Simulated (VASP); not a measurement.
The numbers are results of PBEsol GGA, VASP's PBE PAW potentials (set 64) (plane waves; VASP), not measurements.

The input files of a VASP run:

### KPOINTS
```
Automatic mesh
0
Gamma
4 4 4
0 0 0
```

File POSCAR:
```
Ga2S3
1.0
  5.5576604739  -3.1919418098  -0.0053466218
  5.5576604739   3.1919418098  -0.0053466218
 -3.6030974947   0.0000000000   5.9839967453
Ga S
4 6
Cart
  7.4927550273   0.4196422057   2.2678899941
  5.6912062799  -0.4196422057   5.2598883667
  3.7386774016   0.6241206144   2.2134936635
  1.9371286543  -0.6241206144   5.2054920361
  5.5449001236  -0.6166940450   2.9491034252
  3.7433513762   0.6166940450   5.9411017978
  1.8323884735  -0.5371298442   2.8999544084
  0.0308397262   0.5371298442   5.8919527811
  5.5271553666  -2.6365113688   0.1181881757
  3.7256066193   2.6365113688   3.1101865483
```

**INCAR**
```
! general
SYSTEM  = Ga2S3
PREC    = Accurate
ENCUT   = 400   ! plane-wave cut-off (eV)
LREAL   = .False.
LASPH   = .True.   ! aspherical one-centre terms

! electronic loop
EDIFF   = 1E-6   ! SCF stop (eV)
NELM    = 100   ! most electronic steps
ALGO    = Normal   ! blocked Davidson
LMAXMIX = 4   ! l cut-off of mixed one-centre charges

! smearing
ISMEAR  = 0   ! Gaussian
SIGMA   = 0.05

! functional
GGA     = PS   ! PBEsol

! ions
IBRION  = 2   ! conjugate gradients
NSW     = 60   ! most ionic steps
ISIF    = 3   ! ions, shape and volume
EDIFFG  = -0.02   ! ionic stop

! output
LWAVE   = .False.
LCHARG  = .False.
```

POTCAR, in this order: Ga_d S (PBE.64 set). Program: vasp_std.

### Question
Estimate the energy per atom (σ→0) and the band gap (on the k-mesh).

### Answer

* **energy per atom (σ→0)**: -4.649 eV/atom
* **band gap (on the k-mesh)**: 1.83 eV

**OSZICAR**
```
...
       N       E                     dE             d eps       ncg     rms          rms(c)
DAV:   1    -0.464879834911E+02   -0.49881E-03   -0.24018E-02  3728   0.110E+00    0.161E-01
DAV:   2    -0.464877909200E+02    0.19257E-03   -0.18390E-03  3648   0.466E-01    0.585E-02
DAV:   3    -0.464877326951E+02    0.58225E-04   -0.24884E-04  3980   0.120E-01    0.366E-02
DAV:   4    -0.464877111214E+02    0.21574E-04   -0.38187E-05  3332   0.123E-01    0.943E-03
DAV:   5    -0.464877101714E+02    0.94995E-06   -0.17176E-05  2928   0.968E-02    0.305E-03
DAV:   6    -0.464877106385E+02   -0.46707E-06   -0.78493E-06  2292   0.327E-02
   4 F= -.46487711E+02 E0= -.46487711E+02  d E =-.225434E-03
```

The structure comes from a computed database's Ga2S3 entry (Cc); how it stands against other phases isn't given here. This run relaxes it. Symmetry was kept, so distortions that lower it aren't found. The start is the result of an earlier pass.
